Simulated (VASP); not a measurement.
# TiAu2 (P-3m1) in VASP: single point with PBE0

Aim: the single point of TiAu2 with PBE0.

All numbers are computed with VASP 6.6.1; they aren't measurements. Logs are shortened: lines on timing, memory, paths and dates and some standing lists are left out, and cuts for length are marked.

## (1) The cell of the first run

The structure is trigonal, space group P-3m1 (No. 164). The conventional cell has a = 3.141 Å, b = 3.141 Å, c = 6.717 Å, α = 90.00°, β = 90.00°, γ = 120.00°. Within 3.6 Å of Ti (site symmetry -3m) lie 6 Au at 2.71 Å and 6 Ti at 3.14 Å. Au (site symmetry 3m) has 3 Ti at 2.71 Å and 9 Au at 3.14 to 3.25 Å within 3.6 Å.

## (2) Single point, PBE0

Contents of POSCAR:

```
TiAu2
1.0
    3.1413565700      0.0000000000      0.0000000000
   -1.5706782900      2.7204945900      0.0000000000
    0.0000000000      0.0000000000      6.7167898000
Ti Au
1 2
Direct
    0.0000000000      0.0000000000      0.0000000000
    0.3333333300      0.6666666700      0.2993347700
    0.6666666700      0.3333333300      0.7006652300
```

Contents of INCAR.step1:

```
PREC = Accurate
ENCUT = 400
EDIFF = 1E-5
ISMEAR = 0
SIGMA = 0.1
LREAL = False
LASPH = True
NELM = 120
ALGO = Normal
ISIF = 2
LWAVE = True
NBANDS = 32
GGA = PE
GGA_COMPAT = False
```

Contents of INCAR.step2:

```
PREC = Accurate
ENCUT = 400
EDIFF = 1E-6
ISMEAR = 0
SIGMA = 0.1
LREAL = False
LASPH = True
NELM = 120
ALGO = Normal
ISIF = 2
LWAVE = False
LCHARG = True
GGA = PE
LHFCALC = True
AEXX = 0.25
PRECFOCK = Normal
LELF = True
LVHAR = True
NBANDS = 32
ISTART = 1
GGA_COMPAT = False
```

Contents of KPOINTS:

```
Automatic mesh
0
Gamma
  5 5 2
```

Potentials or basis: VASP PAW PBE potentials, release 64 (Ti_sv, Au_sv_GW).

Command:

```bash
$ cat potpaw_PBE.64/Ti_sv/POTCAR potpaw_PBE.64/Au_sv_GW/POTCAR > POTCAR
$ cp INCAR.step1 INCAR
$ mpirun -np 1 vasp_std > vasp.out
$ cp INCAR.step2 INCAR
$ mpirun -np 1 vasp_std > vasp.out
```

OUTCAR:

```text
PREC = Accurate
   ENCUT = 400
   EDIFF = 1E-6
   ISMEAR = 0
   LREAL = False
   LASPH = True
   NELM = 120
   ISIF = 2
   GGA = PE
   LHFCALC = True
   AEXX = 0.25
   PRECFOCK = Normal
   ISTART = 1

 ion  position               nearest neighbor table
   1  0.000  0.000  0.000-   2 2.71   3 2.71   3 2.71   2 2.71   3 2.71   2 2.71
   2  0.333  0.667  0.299-   1 2.71   1 2.71   1 2.71   3 3.25   3 3.25   3 3.25
   3  0.667  0.333  0.701-   1 2.71   1 2.71   1 2.71   2 3.25   2 3.25   2 3.25

  LATTYP: Found a hexagonal cell.
 ALAT       =     3.1413565700
 C/A-ratio  =     2.1381812763

  Lattice vectors:

 A1 = (   3.1413565700,   0.0000000000,   0.0000000000)
 A2 = (  -1.5706782900,   2.7204945900,   0.0000000000)
 A3 = (   0.0000000000,   0.0000000000,   6.7167898000)

Analysis of symmetry for initial positions (statically):
=====================================================================
 Subroutine PRICEL returns:
 Original cell was already a primitive cell.

 Routine SETGRP: Setting up the symmetry group for a
 hexagonal supercell.

 Subroutine GETGRP returns: Found 12 space group operations
 (whereof 12 operations were pure point group operations)
 out of a pool of 24 trial point group operations.

The static configuration has the point symmetry D_3d.

Analysis of symmetry for dynamics (positions and initial velocities):
=====================================================================
 Subroutine PRICEL returns:
 Original cell was already a primitive cell.

 Routine SETGRP: Setting up the symmetry group for a
 hexagonal supercell.

 Subroutine GETGRP returns: Found 12 space group operations
 (whereof 12 operations were pure point group operations)
 out of a pool of 24 trial point group operations.

The dynamic configuration has the point symmetry D_3d.

 Subroutine INISYM returns: Found 12 space group operations
 (whereof 12 operations are pure point group operations),
 and found     1 'primitive' translations

----------------------------------------------------------------------------------------

                                     Primitive cell

  volume of cell :      57.4020
[... 76 lines left out ...]
   EDIFF  = 0.1E-05   stopping-criterion for ELM
   LREAL  =      F    real-space projection
   EDIFFG = 0.1E-04   stopping-criterion for IOM
   NSW    =      0    number of steps for IOM
   IBRION =     -1    ionic relax: 0-MD 1-quasi-New 2-CG
   NFREE  =      0    steps in history (QN), initial steepest desc. (CG)
   ISIF   =      2    stress and relaxation
   ISYM   =      3    0-nonsym 1-usesym 2-fastsym
   POTIM  = 0.5000    time-step for ionic-motion
   TEBEG  =    0.0;   TEEND  =   0.0 temperature during run
   PSTRESS=    0.0 pullay stress
   NELECT =      50.0000    total number of electrons
   NUPDOWN=      -1.0000    fix difference up-down
   EMIN   =  10.00;   EMAX   =-10.00  energy-range for DOS
   EFERMI =   0.00;   METHOD = LEGACY
   ISMEAR =     0;   SIGMA  =   0.10  broadening in eV -4-tet -1-fermi 0-gaus
   EFERMI_NEDOS =   21; number of points for ismear=-14 and -15
   IALGO  =     38    algorithm
   IMIX   =      1    mixing-type and parameters
     AMIX     =   0.40;   BMIX     =  1.00
     AMIX_MAG =   1.60;   BMIX_MAG =  1.00
  volume/ion in A,a.u.               =      19.13       129.12
  Fermi-wavevector in a.u.,A,eV,Ry     =   1.563469  2.954528 33.258552  2.444435
  Thomas-Fermi vector in A             =   2.666235
   LORBIT       =      0    0 simple, 1 ext, 2 COOP (PROOUT), +10 PAW based schemes
   GGA     = PE    functional components
   LHFCALC =     T    Hartree Fock is set to
   PRECFOCK=normal    Normal, Fast or Accurate (Low or Medium for compatibility)
   ENCUT4O =  -1.0   cutoff for four orbital integrals eV
   NKREDX  =     1    reduce k-point grid by
   NKREDY  =     1    reduce k-point grid by
   NKREDZ  =     1    reduce k-point grid by
   AEXX    =    0.2500 exact exchange contribution
   HFSCREEN=    0.0000 screening length (either q_TF or 0.3 A-1)
   HFSCREENC=   0.0000 screening length for correlation (either q_TF or 0.3 A-1)
   ENCUTFOCK=  -1.0 apply spherical cutoff to Coloumb kernel
   IVDW    =     0    specifies the selected vdW correction
   LEPSILON=     F    determine dielectric tensor
   LRPA    =     F    only Hartree local field effects (RPA)
 non-spin polarized calculation
 Gauss-broadening in eV      SIGMA  =   0.10
  energy-cutoff  :      400.00
  volume of cell :       57.40
 maximum number of plane-waves:      1057
  NGX = 16; NGY = 16; NGZ = 36

 number of electron      50.0000026 magnetization

 Free energy of the ion-electron system (eV)
  ---------------------------------------------------
  ext. energy  EPLUGINS =         0.00000000
  ---------------------------------------------------
  free energy    TOTEN  =       -11.99283241 eV

  energy without entropy =      -11.99283241  energy(sigma->0) =      -11.99283241

 E-fermi :   7.5374     XC(G=0):  -9.4221

 val. band max:        7.0731925631   @ k =   0.0000   0.0000   0.5000
 cond. band min:       7.9969599757   @ k =   0.4000   0.2000   0.5000
 fundamental gap:      0.9237674125
 Fermi energy:         7.5373668854

 k-point     1 :       0.0000    0.0000    0.0000
  band No.  band energies     occupation
      1    -103.6955      2.00000
      2    -103.6944      2.00000
      3     -55.6289      2.00000
      4     -53.7615      2.00000
      5     -53.7403      2.00000
      6     -53.6445      2.00000
[... 339 lines left out ...]
     31      12.3363      0.00000
     32      14.5122      0.00000

------------------------ aborting loop because EDIFF is reached ----------------------------------------

  FORCE on cell =-STRESS in cart. coord.  units (eV):
  Direction    XX          YY          ZZ          XY          YZ          ZX
  --------------------------------------------------------------------------------------
  -------------------------------------------------------------------------------------
  Total       -2.7425064     -2.7425064     -3.7703923      0.0000000      0.0000000     -0.0000000
  in kB      -76.5475625    -76.5475624   -105.2374384      0.0000001      0.0000000     -0.0000000
  external PRESSURE =     -86.1108544 kB  Pullay stress =       0.0000000 kB

 VOLUME and BASIS-vectors are now :
 -----------------------------------------------------------------------------
  energy-cutoff  :      400.00
  volume of cell :       57.40
      direct lattice vectors                 reciprocal lattice vectors
     3.141356570  0.000000000  0.000000000     0.318333808  0.183790111  0.000000000
    -1.570678290  2.720494590  0.000000000     0.000000000  0.367580220  0.000000000
     0.000000000  0.000000000  6.716789800     0.000000000  0.000000000  0.148880645

 POSITION                                       TOTAL-FORCE (eV/Angst)
 -----------------------------------------------------------------------------------
      0.00000      0.00000      0.00000         0.000000      0.000000      0.000000
     -0.00000      1.81366      2.01057         0.000000     -0.000000      0.367000
      1.57068      0.90683      4.70622        -0.000000      0.000000     -0.367000
 -----------------------------------------------------------------------------------
    total drift:                               -0.000006     -0.000008     -0.000004

  FREE ENERGIE OF THE ION-ELECTRON SYSTEM (eV)
  ---------------------------------------------------
  free  energy   TOTEN  =       -11.9928324073 eV

  energy  without entropy=      -11.9928324073  energy(sigma->0) =      -11.99283241
```

Wall time 31 min (1 thread of AMD EPYC 7R13 (Zen 3), shared host); peak memory 0.14 GiB.

What came out:

```yaml
Free_energy: -11.9928 eV
Pressure: -8.6 GPa
Largest_force: 0.367 eV/Å
Band_gap_on_the_k_mesh: 0.92 eV (least direct gap 1.36 eV)
```

Forces in eV/Å, atoms in the order of the input:
```
Ti   0.000  0.000  0.000
Au   0.000  0.000  0.367
Au   0.000  0.000 -0.367
```

Stress tensor (GPa, compression positive):
```
 -7.65   0.00   0.00
  0.00  -7.65   0.00
  0.00   0.00 -10.52
```

Caveat: the k points lie up to 0.47 Å⁻¹ apart; the PAW data sets were made with another functional, which shifts forces and pressure a little; spin-orbit coupling is left out, which moves the levels of the heavy elements. A k mesh can miss the band edges.
